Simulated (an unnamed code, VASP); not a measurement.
# Cross-check of TiTe2 between VASP and the unnamed code

One calculation is typed for both programs; each brings its own data sets. How far apart do they land? The cell is generated by rule, not measured, and may not be a known phase. The cell is taken from a series of runs on this material, whose earlier steps may have relaxed, scaled, displaced or heated it; both programs get it as it stands.

Calculated with the unnamed code; plane waves, with VASP 6.6.1 beside it; r2SCAN.

The structure was built from a prototype and need not be the compound's stable phase.

### Step 1. Set-up

It takes space group Fm-3m (No. 225, cubic). The conventional cell has a = 6.880 Å, b = 6.880 Å, c = 6.880 Å, α = 90.00°, β = 90.00°, γ = 90.00°. Nearest to Ti lie 8 Te at 2.98 Å. Nearest to Te lie 4 Ti at 2.98 Å. Farther neighbours and most contacts between anions are not listed.

### Step 2. The unnamed code: zone-centre phonons, r2SCAN

The unnamed code runs on its default PAW (the set named soft_2) files.

Second derivatives magnify differences that forces hide, and they need a tight electronic threshold.

input.yaml

```yaml
crystal:
  lattice:
    - [0.0, 3.4400338818, 3.4400338818]
    - [3.4400338818, 0.0, 3.4400338818]
    - [3.4400338818, 3.4400338818, 0.0]
  atoms:
    - { symbol: Ti, position: [0.0, 0.0, 0.0] }
    - { symbol: Te, position: [0.25, 0.25, 0.25] }
    - { symbol: Te, position: [0.75, 0.75, 0.75] }
kpoints:
  mp_grid: { grid: [12, 12, 12] }
hamiltonian:
  xc: r2scan
scf:
  occupations: { method: methfessel_paxton, width: 0.15 }
output:
  eigenvalues: true
phonons:
  method: dfpt
```

On the command line:

```
> dft run input.yaml --threads 4 --pin off --max-ram 7168MiB --backend cpu --events-out ev --progress --plain --runs-dir out
```

Numbers of over 12 decimals in the logs are rounded to 6 here.

What it wrote:

```text
Engine: dft, aarch64-unknown-linux-gnu
Pseudopotentials: kind: paw
Pseudopotential: Ti, paw, valence charge 12, recommended cutoff 500 eV (meta_gga), Ti.paw
Pseudopotential: Te, paw, valence charge 16, recommended cutoff 500 eV (meta_gga), Te.paw
Functional definition: r2SCAN
  parameter k0 = 0.174
  parameter k1 = 0.065
  parameter a1 = 4.9479
  exchange = r2scan_x(k0 = k0, k1 = k1, a1 = a1)
  correlation = r2scan_c
Crystal: 3 atoms, lattice volume = 81.418 Å³
Basis set: ecut = 500 eV, 2085 PW (Γ), exchange–correlation on 180×180×180 points (125 copies of the dense FFT grid, shifted against one another)
Bands: 27, of which v1, the nominal top of the filled ones, is band 22 counted from 1 (21 counted from 0)
Symmetry: 48 space group operations
k-points: 280 of 1728 (irreducible under 4 space group operations, time reversal used)
Non-local potential: Ti, projectors of the file, l = 0: 3, l = 1: 2, l = 2: 3, l = 3: 1
Non-local potential: Te, projectors of the file, l = 0: 2, l = 1: 2, l = 2: 2, l = 3: 2
PAW form: soft (Blöchl's): semilocal exchange-correlation on the pseudo side does not see the compensation charge
PAW frozen core: Ti, regenerated for the run's functional (the file was generated under x = pbe(κ = 0.804, μ = 0.219515), c = pbe(β = 0.066725))
PAW frozen core: Te, regenerated for the run's functional (the file was generated under x = pbe(κ = 0.804, μ = 0.219515), c = pbe(β = 0.066725))
PAW one-centre angular grid: Ti, 590 points (default); XC on 160 Gauss nodes
PAW one-centre angular grid: Te, 590 points (default); XC on 160 Gauss nodes
Initial density: superposition of atomic densities (neutral atoms: chi_scale 0, normalization atom), corrected by the library's trained network
Initial wavefunctions: pseudopotential atomic-orbital guess
Functional: x = r2scan, c = r2scan; τ floored in thin density (d = 2e-4 eV/Å³)
SCF iter   1: F=—  HF=-16495.108275 eV  |F-HF|=—  |Δ(HF+E_count)|=         —  Δρ=2.00e-2  dr2=6.01e-1  dr2_τ=2.29e-2  ethr=1.77e-3  ⟨swp⟩=5.6  Hψ=32920  notcnv=0
preconditioner: auto → LDOS  [metal: Δε(μ)=0.010 eV  Ē_g=6.805 eV  σ=0.150 eV  W_gap=0.05  n_scr=14 (ndim 8)  ℏωp=16.5 eV  f_vac=0.044  D(μ)=4.08/eV (n_scr^D=26)  β→1.0]
SCF iter   2: F=—  HF=-16495.104628 eV  |F-HF|=—  |Δ(HF+E_count)|=   3.65e-3  S|Δr|=    0.00e0  Δρ=9.58e-3  dr2=9.03e-2  dr2_τ=1.60e-2  ethr=1.37e-3  ⟨swp⟩=2.3  Hψ=11186  notcnv=0
SCF iter   3: F=—  HF=-16495.107630 eV  |F-HF|=—  |Δ(HF+E_count)|=   3.00e-3  S|Δr|=    0.00e0  Δρ=3.88e-3  dr2=2.26e-2  dr2_τ=2.42e-4  ethr=2.05e-4  ⟨swp⟩=2.1  Hψ=10444  notcnv=0
SCF iter   4: F=—  HF=-16495.106818 eV  |F-HF|=—  |Δ(HF+E_count)|=   8.12e-4  S|Δr|=    0.00e0  Δρ=8.20e-4  dr2=5.10e-4  dr2_τ=8.37e-6  ethr=5.13e-5  ⟨swp⟩=1.1  Hψ=7726  notcnv=0
SCF iter   5: F=—  HF=-16495.106680 eV  |F-HF|=—  |Δ(HF+E_count)|=   1.38e-4  S|Δr|=    0.00e0  Δρ=3.23e-4  dr2=1.86e-4  dr2_τ=5.23e-6  ethr=1.16e-6  ⟨swp⟩=2.0  Hψ=14215  notcnv=0
SCF iter   6: F=—  HF=-16495.106681 eV  |F-HF|=—  |Δ(HF+E_count)|=   1.70e-7  S|Δr|=    0.00e0  Δρ=1.25e-4  dr2=1.81e-5  dr2_τ=1.07e-6  ethr=4.23e-7  ⟨swp⟩=2.0  Hψ=9113  notcnv=0
SCF iter   7: F=—  HF=-16495.106683 eV  |F-HF|=—  |Δ(HF+E_count)|=   2.84e-6  S|Δr|=    0.00e0  Δρ=9.54e-5  dr2=1.20e-5  dr2_τ=1.39e-7  ethr=4.12e-8  ⟨swp⟩=1.0  Hψ=7560  notcnv=0
SCF iter   8: F=—  HF=-16495.106686 eV  |F-HF|=—  |Δ(HF+E_count)|=   2.57e-6  S|Δr|=    0.00e0  Δρ=2.76e-5  dr2=1.13e-6  dr2_τ=8.68e-9  ethr=2.73e-8  ⟨swp⟩=1.3  Hψ=7633  notcnv=0
SCF iter   9: F=—  HF=-16495.106682 eV  |F-HF|=—  |Δ(HF+E_count)|=   3.72e-6  S|Δr|=    0.00e0  Δρ=6.91e-7  dr2=5.61e-10  dr2_τ=1.74e-10  ethr=2.56e-9  ⟨swp⟩=1.6  Hψ=7783  notcnv=0
SCF iter  10: F=—  HF=-16495.106682 eV  |F-HF|=—  |Δ(HF+E_count)|=   2.96e-9  S|Δr|=    0.00e0  Δρ=3.32e-7  dr2=8.41e-11  dr2_τ=8.71e-12  ethr=1.27e-12  ⟨swp⟩=3.0  Hψ=15561  notcnv=0
SCF iter  11: F=-16495.106682 eV  HF=-16495.106682 eV  |F-HF|=3.64e-12  |Δ(HF+E_count)|=  3.64e-12  S|Δr|=    0.00e0  Δρ=5.05e-8  dr2=1.62e-12  dr2_τ=4.13e-13  ethr=1.00e-12  ⟨swp⟩=5.0  Hψ=34265  notcnv=0
SCF 1 converged in 11 iterations: F = -16495.106682 eV  dr2 = 1.62e-12
  greatest PAW one-centre occupation: 1.001 electrons in one spin orbital (limit 2), on the Ti atom at site 0 (counted from 0), in its partial waves of l = 1
DFPT response loops at Γ: preconditioner auto → Kerker (q_TF=auto, 2.462 Å⁻¹) (partly filled bands, converged f_vac=0.051); β = 1.00, the filter's whole step (`scf.mixing.beta` (0.50) is not read by the response loops under this deck's `scf.mixing.preconditioner`; to damp them name `kerker` or `kerker_dos`, under which they read `scf.mixing.beta`, and type it under 1.00, their step now; both keys bind the ground state too); Broyden in place of MSR1
SCF converged after 11 iterations
Stability not checked: this state was not tested for a lower state beside it, because cold or Methfessel-Paxton smearing, or corrected tetrahedra, fill the levels in a way that the test cannot read (fill_not_monotonic; see scf.lower_state_search)
Free energy (F): -16495.106682 eV
Harris-Foulkes:  -16495.106682 eV  (|F-HF|=3.64e-12)
Internal energy: -16495.104713 eV  (E = F + TS)
E sigma→0 (E₀):  -16495.106190 eV
Entropy (-TS):   -0.001970 eV (-0.657 meV/atom)
Fermi energy:    10.836693 eV
--- Per-component energies (eV) ---
  E_band       = -705.115228
  E_kinetic    = 632.412315
  E_local      = -3345.078739  (includes V_loc(G=0)·N_el)
  E_nonlocal   = -611.568185
  E_hartree    = 1957.976933
  E_xc         = -323.383755
  E_vxc        = -356.158444  (∫ρ·V_xc dr)
  E_paw        = -10429.942444  (= ΣΔE_a)
  E_vpaw       = -963.341906  (= ΣTr[D̂ρ^β])
  E_aug_tail   = 0.000011  (compensation charges beyond the density's cutoff)
  E_vtau       = 22.665772  (kinetic-family band-sum trace: ∫τ·v_τ [+ j·A + Jᵃ·Aᵃ] dr)
  E_ewald      = -4375.837101
  E_core_change = 0.316254  (= ΣΔE_core)
  E_smearing   = -0.001970  (= −TS)
  E_closure    = 0.000000  (closes the sum)
  Σ components = -16495.106682   (vs F -16495.106682, Δ=0.00e0)
--- Band table (eV; the first three rows and the last of 280) ---
  k-point 0: bands = [... 18 lower, 6.1704, 10.3758, 10.3758, 10.3758, 10.7379, 10.7379, 12.8522, 12.8522, ... 1 higher]
  k-point 1: bands = [... 18 lower, 6.3062, 10.0025, 10.0025, 10.0954, 10.9942, 10.9942, 12.5742, 12.7754, ... 1 higher]
  k-point 2: bands = [... 18 lower, 6.6528, 9.4640, 9.4640, 9.4713, 11.1669, 11.1669, 12.1452, 12.7088, ... 1 higher]
  k-point 279: bands = [... 18 lower, 7.6989, 7.6989, 9.5062, 11.0104, 11.2358, 11.8802, 11.8802, 12.0454, ... 1 higher]
--- Phonons (Γ-DFPT): 2 representative perturbations + reference, on 280 of 1728 k-points (Σ response iterations 17) ---
  k mesh reduced under 4 symmetry operations, with k and −k counted as one. Each operation leaves every solved perturbation unchanged. A smaller set is not considered because the functional reads the kinetic-energy density
  ASR residual: 1.074e-3 → 0.000e0 eV/Å²; symmetrization residual: 2.122e-5 eV/Å²
  ASR residual per site (eV/Å²): 1.07e-3 2.67e-5 2.67e-5
  Γ frequencies (cm⁻¹): 0.00 0.00 0.00 109.12 109.12 109.12 142.97 142.97 142.97
  non-analytic LO–TO correction: not included (Born effective charges unavailable; polar crystals: no LO–TO splitting at Γ)
```

Run time: 6.3 min. Hardware: 4 threads of Arm Neoverse N1, shared host.

[end of part 1 of 2]

[Lines on the potential files, build, host, timing and source positions are cut from VASP's logs without a mark.]

[Logs are printed without paths, hosts, clocks, repeated set-up lines and the standing remarks that a program may print on its own settings, such as how far it seeks lower states.]

[Hosts, paths, dates, database ids (printed as entryN), source tags and the programs' standing remarks are cut or masked in the printed files.]

[VASP runs that did not converge can be left out without a line of their own.]
